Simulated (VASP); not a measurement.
**Cu(111) in VASP**

How does Cu(111) behave as a surface?

Method: PBE; plane waves and PAW (Cu), in VASP 6.6.1.

## Step 1: Starting point

The cell holds 7 atoms: 7 Cu. Its edges and angles: a = 2.553 Å, b = 2.553 Å, c = 30.505 Å, α = 90.0°, β = 90.0°, γ = 60.0°. Vacuum lies along c.

Structure file:

```xyz
7
Lattice="2.5527 0.0000 0.0000 1.2763 2.2107 0.0000 0.0000 0.0000 30.5054" Properties=species:S:1:pos:R:3
Cu    0.0000    0.0000    9.0000
Cu    1.2763    0.7369   11.0842
Cu    2.5527    1.4738   13.1685
Cu    0.0000    0.0000   15.2527
Cu    1.2763    0.7369   17.3369
Cu    2.5527    1.4738   19.4212
Cu    0.0000    0.0000   21.5054
```

## Step 2: Potential and states of the slab

A static run writes the electrostatic potential without exchange and correlation (LVHAR), which is flat in the vacuum and gives the level to count from. The dipole correction cancels the field that unlike faces would set up across the vacuum.

The input, INCAR:

```
SYSTEM = Cu
PREC = Normal
ENCUT = 300
EDIFF = 1E-06
NELM = 120
ISMEAR = -1
SIGMA = 0.1
LREAL = .FALSE.
ALGO = Fast
GGA = PE
NBANDS = 58
LASPH = .TRUE.
LORBIT = 11
LWAVE = .FALSE.
LCHARG = .TRUE.
IDIPOL = 3
LDIPOL = .TRUE.
DIPOL = 0.5 0.5 0.5
LVHAR = .TRUE.
LVACPOTAV = .TRUE.
LELF = .TRUE.
NEDOS = 1500
```

The input, POSCAR:

```
Cu
1.0
    2.5526554801      0.0000000000      0.0000000000
    1.2763277400      2.2106644929      0.0000000000
    0.0000000000      0.0000000000     30.5054068306
Cu
7
Direct
    0.0000000000      0.0000000000      0.2950296664
    0.3333333333      0.3333333333      0.3633531109
    0.6666666667      0.6666666667      0.4316765555
    0.0000000000      0.0000000000      0.5000000000
    0.3333333333      0.3333333333      0.5683234445
    0.6666666667      0.6666666667      0.6366468891
    0.0000000000      0.0000000000      0.7049703336
```

The input, KPOINTS:

```
Automatic mesh
0
Gamma
18 18 1
0 0 0
```

The input, KPOINTS_OPT:

```
Line mode
14
Line-mode
Reciprocal
  0.00000000   0.00000000   0.00000000 GAMMA
  0.00000000  -0.50000000   0.00000000 M

  0.00000000  -0.50000000   0.00000000 M
  0.33333333  -0.33333333   0.00000000 K

  0.33333333  -0.33333333   0.00000000 K
  0.00000000   0.00000000   0.00000000 GAMMA
```

The projector-augmented-wave data sets are Cu (PBE family, release 64).

On the command line:

```bash
> mpirun -np 2 vasp_std
```

The program printed:

```text
[banner, memory and clock lines left out]
running    2 mpi-ranks, on    1 nodes
 distrk:  each k-point on    2 cores,    1 groups
 distr:  one band on    1 cores,    2 groups

 POSCAR found type information on POSCAR Cu
 POSCAR found :  1 types and       7 ions
 LDA part: xc-table for (Slater+PW92), standard interpolation
 POSCAR, INCAR and KPOINTS ok, starting setup
 FFT: planning ... GRIDC
 FFT: planning ... GRID_SOFT
 FFT: planning ... GRID
 WAVECAR not read
 entering main loop
       N       E                     dE             d eps       ncg     rms          rms(c)
DAV:   1     0.604876487506E+03    0.60488E+03   -0.23753E+04  4300   0.126E+03
DAV:   2     0.399205324040E+02   -0.56496E+03   -0.53348E+03  4312   0.310E+02
DAV:   3    -0.287342215085E+02   -0.68655E+02   -0.62878E+02  4676   0.145E+02
DAV:   4    -0.311789738786E+02   -0.24448E+01   -0.24347E+01  4908   0.378E+01
DAV:   5    -0.312218692425E+02   -0.42895E-01   -0.42889E-01  4974   0.423E+00    0.200E+01
RMM:   6    -0.278355865501E+02    0.33863E+01   -0.49712E+01  4871   0.670E+01    0.116E+01
RMM:   7    -0.252874595713E+02    0.25481E+01   -0.99194E+00  4844   0.319E+01    0.220E+00
RMM:   8    -0.253751381433E+02   -0.87679E-01   -0.29495E-01  5089   0.387E+00    0.238E+00
RMM:   9    -0.252253972020E+02    0.14974E+00   -0.14254E-01  5114   0.307E+00    0.435E-01
RMM:  10    -0.252172441227E+02    0.81531E-02   -0.44050E-02  5080   0.138E+00    0.473E-01
RMM:  11    -0.252152789868E+02    0.19651E-02   -0.14448E-02  5121   0.922E-01    0.175E-01
RMM:  12    -0.252143447507E+02    0.93424E-03   -0.43890E-03  5326   0.400E-01    0.102E-01
RMM:  13    -0.252141270690E+02    0.21768E-03   -0.13722E-03  5159   0.264E-01    0.489E-02
RMM:  14    -0.252140388121E+02    0.88257E-04   -0.49841E-04  5245   0.173E-01    0.387E-02
RMM:  15    -0.252140272945E+02    0.11518E-04   -0.19675E-04  5384   0.938E-02    0.197E-02
RMM:  16    -0.252140790171E+02   -0.51723E-04   -0.66375E-05  5359   0.546E-02    0.108E-02
RMM:  17    -0.252142550987E+02   -0.17608E-03   -0.36364E-05  5530   0.363E-02    0.682E-03
RMM:  18    -0.252143602158E+02   -0.10512E-03   -0.12859E-05  5166   0.187E-02    0.461E-03
RMM:  19    -0.252144109112E+02   -0.50695E-04   -0.39449E-06  4487   0.146E-02    0.304E-03
RMM:  20    -0.252144353326E+02   -0.24421E-04   -0.19942E-06  4103   0.100E-02    0.251E-03
RMM:  21    -0.252144393835E+02   -0.40509E-05   -0.73620E-07  3831   0.709E-03    0.163E-03
RMM:  22    -0.252144408554E+02   -0.14719E-05   -0.39336E-07  3647   0.550E-03    0.206E-03
RMM:  23    -0.252144413279E+02   -0.47248E-06   -0.27393E-07  3476   0.483E-03
|                                                                             |
|           W    W    AA    RRRRR   N    N  II  N    N   GGGG   !!!           |
|           W    W   A  A   R    R  NN   N  II  NN   N  G    G  !!!           |
|           W    W  A    A  R    R  N N  N  II  N N  N  G       !!!           |
|           W WW W  AAAAAA  RRRRR   N  N N  II  N  N N  G  GGG   !            |
|           WW  WW  A    A  R   R   N   NN  II  N   NN  G    G                |
|           W    W  A    A  R    R  N    N  II  N    N   GGGG   !!!           |
|                                                                             |
|     Did not find any points to average over, which means that no vacuum     |
|     field-free region was found. Please increase the size of  your cell     |
|     in the dimension of the dipole correction to obtain accurate            |
|     workfunction values.                                                    |
|                                                                             |

   1 F= -.25214441E+02 E0= -.25174976E+02  d E =-.789305E-01
 Start KPOINTS_OPT (optional k-point list driver)
k-point batch [1-37\42]
       N       E                     dE             ncg
DAV:   1     0.180766033410E+05   -0.57677E+05     4340
DAV:   2    -0.200820349621E+04   -0.20085E+05     4308
DAV:   3    -0.452756039886E+04   -0.25194E+04     4744
DAV:   4    -0.462093644033E+04   -0.93376E+02     4874
DAV:   5    -0.462245956031E+04   -0.15231E+01     4918
DAV:   6    -0.462252251470E+04   -0.62954E-01     5226
DAV:   7    -0.462252601598E+04   -0.35013E-02     5182
DAV:   8    -0.462252622929E+04   -0.21331E-03     4784
DAV:   9    -0.462252624169E+04   -0.12394E-04     3950
DAV:  10    -0.462252624249E+04   -0.80903E-06     2850
k-point batch [38-42\42]
       N       E                     dE             ncg
DAV:   1     0.773298021137E+05    0.12582E+04      580
DAV:   2     0.747828507161E+05   -0.25470E+04      588
DAV:   3     0.744633071161E+05   -0.31954E+03      618
DAV:   4     0.744513949442E+05   -0.11912E+02      620
DAV:   5     0.744511916314E+05   -0.20331E+00      654
DAV:   6     0.744511830919E+05   -0.85394E-02      708
DAV:   7     0.744511826522E+05   -0.43972E-03      660
DAV:   8     0.744511826235E+05   -0.28761E-04      590
DAV:   9     0.744511826216E+05   -0.19001E-05      506
DAV:  10     0.744511826214E+05   -0.13092E-06      366
```

It took 3.3 min on 2 MPI ranks of AMD EPYC 7R43, shared host; peak memory 0.36 GiB; 6.6 min of CPU time.

Lines that name or quote the potential files are left out of all logs, and their timing lines are given in words.

Parts of OUTCAR (step 2):

```text
ion  position               nearest neighbor table
   1  0.000  0.000  0.295-   2 2.55   2 2.55   2 2.55
   2  0.333  0.333  0.363-   1 2.55   1 2.55   1 2.55   3 2.55   3 2.55   3 2.55
   3  0.667  0.667  0.432-   4 2.55   4 2.55   4 2.55   2 2.55   2 2.55   2 2.55
   4  0.000  0.000  0.500-   3 2.55   5 2.55   3 2.55   5 2.55   3 2.55   5 2.55
   5  0.333  0.333  0.568-   4 2.55   4 2.55   4 2.55   6 2.55   6 2.55   6 2.55
   6  0.667  0.667  0.637-   7 2.55   7 2.55   7 2.55   5 2.55   5 2.55   5 2.55
   7  0.000  0.000  0.705-   6 2.55   6 2.55   6 2.55

  LATTYP: Found a hexagonal cell.
 ALAT       =     2.5526554801
 C/A-ratio  =    11.9504598519

 Subroutine GETGRP returns: Found 12 space group operations
 (whereof 12 operations were pure point group operations)

The static configuration has the point symmetry D_3d.

 Found     37 irreducible k-points:

   k-points           NKPTS =     37   k-points in BZ     NKDIM =     37   number of bands    NBANDS=     58

   dimension x,y,z NGX =    12 NGY =   12 NGZ =  140
   dimension x,y,z NGXF=    24 NGYF=   24 NGZF=  280

   ENCUT  =  300.0 eV  22.05 Ry    4.70 a.u.   3.61  3.61 43.08*2*pi/ulx,y,z

   NELECT =      77.0000    total number of electrons

 k-points in reciprocal lattice and weights: Automatic mesh
   0.00000000  0.00000000  0.00000000       0.003
   0.05555556 -0.00000000  0.00000000       0.019
   0.11111111 -0.00000000  0.00000000       0.019
   0.16666667  0.00000000  0.00000000       0.019
   0.22222222  0.00000000  0.00000000       0.019
   0.27777778  0.00000000  0.00000000       0.019
   0.33333333  0.00000000  0.00000000       0.019
   0.38888889  0.00000000  0.00000000       0.019
   0.44444444  0.00000000  0.00000000       0.019
[...]
-0.38888889  0.27777778  0.00000000       0.037
  -0.33333333  0.33333333  0.00000000       0.006

 dipolmoment           0.000000      0.000000      0.000000 electrons x Angstroem

 average (electrostatic) potential at core
       1 -69.8411       2 -70.1053       3 -70.1112       4 -70.1266       5 -70.1112
       6 -70.1053       7 -69.8411

 E-fermi :   1.1958

 k-point     1 :       0.0000    0.0000    0.0000
  band No.  band energies     occupation
    ...
     39      -0.4685      2.00000
     40      -0.4330      2.00000
     41      -0.4330      2.00000
     42       0.4249      1.99910
     43       0.7830      1.96827
     44       5.3113      0.00000
     45       5.6370      0.00000
     46       5.9385      0.00000
     47       6.7343      0.00000
     48       7.0851      0.00000
    ...

 k-point     2 :       0.0556   -0.0000    0.0000
  band No.  band energies     occupation
    ...
     39      -0.4679      2.00000
     40      -0.4316      2.00000
     41      -0.3120      2.00000
     42       0.6686      1.98978
     43       1.0736      1.54464
     44       5.3810      0.00000
     45       5.7273      0.00000
     46       6.0196      0.00000
     47       6.8215      0.00000
     48       7.1706      0.00000
    ...

 k-point     3 :       0.1111   -0.0000    0.0000
  band No.  band energies     occupation
    ...
     38      -0.4667      2.00000
     39      -0.4576      2.00000
     40      -0.4274      2.00000
     41       0.1167      1.99996
     42       1.1820      1.06867
     43       1.7215      0.01036
     44       5.5856      0.00000
     45       5.9979      0.00000
     46       6.2699      0.00000
     47       7.0869      0.00000
    ...

  Total       -1.2534824     -1.2534824     -0.7906111      0.0000000      0.0000000     -0.0000000
  in kB      -11.6664029    -11.6664029     -7.3583702      0.0000000      0.0000000     -0.0000000
  external PRESSURE =     -10.2303920 kB  Pullay stress =       0.0000000 kB

  energy-cutoff  :      300.00
  volume of cell :      172.14
      direct lattice vectors                 reciprocal lattice vectors
     2.552655480  0.000000000  0.000000000     0.391748909 -0.226176338  0.000000000
     1.276327740  2.210664493  0.000000000     0.000000000  0.452352676  0.000000000
     0.000000000  0.000000000 30.505406831     0.000000000  0.000000000  0.032781074

 POSITION                                       TOTAL-FORCE (eV/Angst)
 -----------------------------------------------------------------------------------
      0.00000      0.00000      9.00000         0.000000      0.000000     -0.037247
      1.27633      0.73689     11.08423         0.000000      0.000000     -0.037421
      2.55266      1.47378     13.16847         0.000000      0.000000     -0.026884
      0.00000      0.00000     15.25270         0.000000      0.000000      0.000000
      1.27633      0.73689     17.33694        -0.000000     -0.000000      0.026884
      2.55266      1.47378     19.42117        -0.000000     -0.000000      0.037421
      0.00000      0.00000     21.50541        -0.000000     -0.000000      0.037247
 -----------------------------------------------------------------------------------
    total drift:                                0.000000      0.000000      0.000000

  FREE ENERGIE OF THE ION-ELECTRON SYSTEM (eV)
  ---------------------------------------------------
  free  energy   TOTEN  =       -25.2144413279 eV

  energy  without entropy=      -25.1355107900  energy(sigma->0) =      -25.17497606

 vacuum level on the upper side and lower side of the slab         5.969         5.969

 total charge
# of ion       s       p       d       tot
------------------------------------------
    1        0.452   0.294   9.187   9.933
    2        0.446   0.378   9.181  10.005
    3        0.448   0.386   9.175  10.009
    4        0.449   0.384   9.175  10.008
    5        0.448   0.386   9.175  10.009
    6        0.446   0.378   9.181  10.005
    7        0.452   0.294   9.187   9.933
--------------------------------------------------
tot          3.143   2.500  64.259  69.902

[... 3 further parts left out ...]
```

This run has no spin polarisation. Its electron count is odd, so without a moment it is a metal by construction.

Numbers from this step:

```
electronic cycles                               : 23
electrons                                       : 77
free energy (TOTEN)                             : -25.21 eV
energy at zero smearing                         : -25.17 eV
Fermi energy                                    : 1.196 eV
labelled metallic, from the levels on this mesh : yes
DOS at the Fermi level                          : 2.453 states/eV/cell
dipole moment                                   : 0, 0, 0 e·Å
vacuum levels                                   : 5.985, 5.985 eV
work functions of the upper and lower face      : 4.789, 4.789 eV
```

The electronic bands at the labelled points (eV, zero at the Fermi level; # counts the bands kept):

```csv
point,#35,#36,#37,#38,#39,#40,#41,#42
Γ,-2.00,-1.82,-1.82,-1.66,-1.66,-1.63,-1.63,-0.77
0.54 of the way,-1.90,-1.81,-1.66,-1.60,-1.54,-0.74,0.44,1.98
M,-1.36,-0.59,0.08,0.64,1.01,1.26,1.48,1.53
0.46 of the way,-1.56,0.77,1.10,1.42,1.74,2.09,2.43,2.68
K,-1.69,3.32,3.34,3.34,3.48,3.73,3.73,4.39
0.46 of the way,-1.67,-1.63,-1.56,-1.48,-1.07,-0.19,1.08,2.68
Γ,-2.00,-1.82,-1.82,-1.66,-1.66,-1.63,-1.63,-0.77
```

The density of states has structure finer than the step of the table below, so its rows give means over 1 eV, whole bins alone (the curve runs from -10.6 to 7.91 eV). Peaks (eV: height): total -2.9: 27.5, -1.8: 29.8; Cu s -4.8: 0.879, 1.0: 0.301, 5.6: 0.530; Cu p -3.1: 0.694, 1.0: 0.728, 2.1: 0.702, 6.8: 0.662; Cu d -1.8: 28.9.

Means over bins of 0.081 eV. Table of density of states by energy, zero at the Fermi level; means over each step; values in states/eV/cell:

| energy (eV) | total | Cu s | Cu p | Cu d |
| --- | --- | --- | --- | --- |
| -10 | 0.00173 | 9.8e-4 | 1.9e-6 | 0 |
| -9 | 0.225 | 0.125 | 0.00654 | 2.5e-4 |
| -8 | 0.590 | 0.303 | 0.0384 | 0.00741 |
| -7 | 0.934 | 0.421 | 0.0949 | 0.0449 |
| -6 | 1.52 | 0.541 | 0.182 | 0.245 |
| -5 | 5.11 | 0.796 | 0.335 | 2.82 |
| -4 | 13.6 | 0.350 | 0.500 | 11.1 |
| -3 | 23.5 | 0.169 | 0.623 | 21.1 |
| -2 | 25.8 | 0.128 | 0.276 | 24.6 |
| -1 | 4.79 | 0.203 | 0.255 | 3.95 |
| 0 | 2.25 | 0.241 | 0.441 | 1.01 |
| 1 | 2.06 | 0.217 | 0.536 | 0.676 |
| 2 | 2.00 | 0.181 | 0.627 | 0.518 |
| 3 | 1.49 | 0.107 | 0.508 | 0.342 |
| 4 | 1.54 | 0.237 | 0.380 | 0.362 |
| 5 | 2.53 | 0.476 | 0.420 | 0.481 |
| 6 | 3.08 | 0.440 | 0.547 | 0.458 |
| 7 | 2.96 | 0.311 | 0.575 | 0.401 |

The planar average of the electrostatic potential oscillates, so the rows of the table below give means over windows of 2.07 Å about each position, cut where the curve ends. Its maxima inside the range that stand out by 2 % of the span (Å: eV): 10.0: 0.380, 12.1: 0.334, 14.2: 0.284, 16.3: 0.284, 18.4: 0.334, 20.5: 0.380. Its minima: 9.0: -15.0, 11.1: -15.2, 13.2: -15.2, 15.3: -15.2, 17.3: -15.2, 19.4: -15.2, 21.5: -15.0.

Zero at the Fermi level. Planar average of the electrostatic potential against height; means over each step:

```
height (Å)  planar average of the electrostatic potential (eV)
      1.03                                                4.79
      3.10                                                4.79
      5.17                                                4.78
      7.24                                                3.51
      9.31                                               -7.54
     11.38                                               -7.70
     13.45                                               -7.68
     15.52                                               -7.70
     17.59                                               -7.68
     19.66                                               -7.70
     21.73                                               -7.08
     23.80                                                4.48
     25.87                                                4.79
     27.94                                                4.79
     30.01                                                4.79
```

Density of states in the PAW spheres, an atom over height of the layer and energy from the Fermi level.

Values in states/eV, 22 rows by 7 columns, each cell a mean:
```
0.22 0.20 0.19 0.22 0.19 0.20 0.22
0.27 0.25 0.26 0.23 0.26 0.25 0.27
0.24 0.23 0.26 0.27 0.26 0.23 0.24
0.32 0.29 0.31 0.30 0.31 0.29 0.32
0.76 0.59 0.56 0.53 0.56 0.59 0.76
3.43 2.92 2.61 2.50 2.61 2.92 3.43
4.50 3.49 3.46 3.53 3.46 3.49 4.50
3.90 2.88 3.20 3.17 3.20 2.88 3.90
4.14 3.24 3.19 3.16 3.19 3.24 4.14
2.72 3.08 3.30 3.33 3.30 3.08 2.72
1.76 2.30 2.39 2.40 2.39 2.30 1.76
1.29 2.08 1.88 1.98 1.88 2.08 1.29
0.85 1.77 1.67 1.66 1.67 1.77 0.85
0.45 1.05 1.01 1.02 1.01 1.05 0.45
0.26 0.52 0.55 0.57 0.55 0.52 0.26
0.16 0.23 0.25 0.27 0.25 0.23 0.16
0.12 0.15 0.17 0.18 0.17 0.15 0.12
0.09 0.12 0.12 0.11 0.12 0.12 0.09
0.07 0.10 0.11 0.10 0.11 0.10 0.07
0.06 0.09 0.08 0.08 0.08 0.09 0.06
0.04 0.08 0.07 0.08 0.07 0.08 0.04
0.03 0.07 0.06 0.07 0.06 0.07 0.03
```
Columns: height of the layer (Å) from 9 to 21.5; rows upwards: energy from the Fermi level (eV) from -7.9 to 0.5.

ELF in the ca plane at fractional y = 0.000, with atoms of Cu within 0.2 Å of it. It is the smooth field of the valence electrons, not physical close to the nuclei.

Ten even steps from '0' (0.00) to '9' (0.39), each cell a mean:
```
66566666675410045766566666665200233211400000
55545544555432345555456445555422444495400000
45555555545555555455555555455555554210050000
44455554445665665444555544446666664312700000
44455554545555555454555544455555555444000000
45545545555543455555455455455434444210000000
65556655565410145655566555665200343352000000
77765567775401035777665667755100243372000000
```
Columns run along c (16.0 Å, from fractional 0.34 to 0.87 of the cell), rows up along a (2.6 Å). Atoms in or near the plane, at fractional coordinates: Cu at (0.50, 0.00), Cu at (0.70, 0.00).

Electrostatic potential energy in the ca plane at fractional y = 0.000, with atoms of Cu within 0.2 Å of it. With pseudopotentials it is smooth inside the atoms' cores, unlike the true potential.

Ten even steps from '0' (-42 eV) to '9' (6 eV), each cell a mean:
```
99999999999510038999999999997200279999999999
88889988889742258988899988898522489999999999
86578976679876789865689865789866899999999999
74468874479998899854588754689988999999999999
85468875579988889864688854689888899999999999
87789987789853478887899877898633689999999999
98899998899620048998999998997300379999999999
99999999999500027999999999996100169999999999
```
Columns run along c (16.0 Å, from fractional 0.34 to 0.87 of the cell; values clipped at the 3rd and 97th percentile), rows up along a (2.6 Å). Atoms in or near the plane, at fractional coordinates: Cu at (0.50, 0.00), Cu at (0.70, 0.00).

Valence density in the ca plane at fractional y = 0.000, with atoms of Cu within 0.2 Å of it. It is the smooth field of the valence electrons, not physical close to the nuclei.

Ten steps, logarithmic in the rise over the least value, from '0' (0 e/Å³) to '9' (15 e/Å³), each cell a mean:
```
12211112222379852222111112223699621000000000
22221122222256632222211222222466410000000000
23322223322223322233322233222233210000000000
23432234422122211234322234321222110000000000
23332223322122221234322233321222210000000000
22221122222245432222221222222355310000000000
22211112222368852222211122222688621000000000
11111111112489962211111111123799721000000000
```
Columns run along c (16.0 Å, from fractional 0.34 to 0.87 of the cell), rows up along a (2.6 Å). Atoms in or near the plane, at fractional coordinates: Cu at (0.50, 0.00), Cu at (0.70, 0.00).

Only the dipole across the slab is computed (IDIPOL = 3); zeros along the plane are no results.

The map of layer states is cut here 0.5 eV above the Fermi level, so it leaves out the states above that.

The vacuum level lies 4.79 eV above the Fermi level at the upper face; both faces agree, as the slab has next to no dipole.

The program found no field-free point at its default tolerance, and its printed vacuum level lies off the flat part of the planar average, by -0.02 eV at the upper face; the levels here are read from the flat part.

On this mesh the fine structure of the density of states is sampling noise, and high empty states may be cut by the number of bands.

## Step 3: Derived quantities

This step: slab, PBE; plane waves and PAW (VASP 6.6.1).

This step runs nothing: it gathers the runs above.

[end of part 1 of 2]

[Lines on the potential files, build, host, timing and source positions are cut from VASP's logs without a mark.]

[Logs are printed without paths, hosts, clocks, repeated set-up lines and the standing remarks that a program may print on its own settings, such as how far it seeks lower states.]

[Hosts, paths, dates, database ids (printed as entryN), source tags and the programs' standing remarks are cut or masked in the printed files.]

[In band tables of VASP the shares of atoms and orbitals are scaled to a sum of 1 inside the atoms' spheres.]

[Runs that stopped without an error message from VASP are left out.]
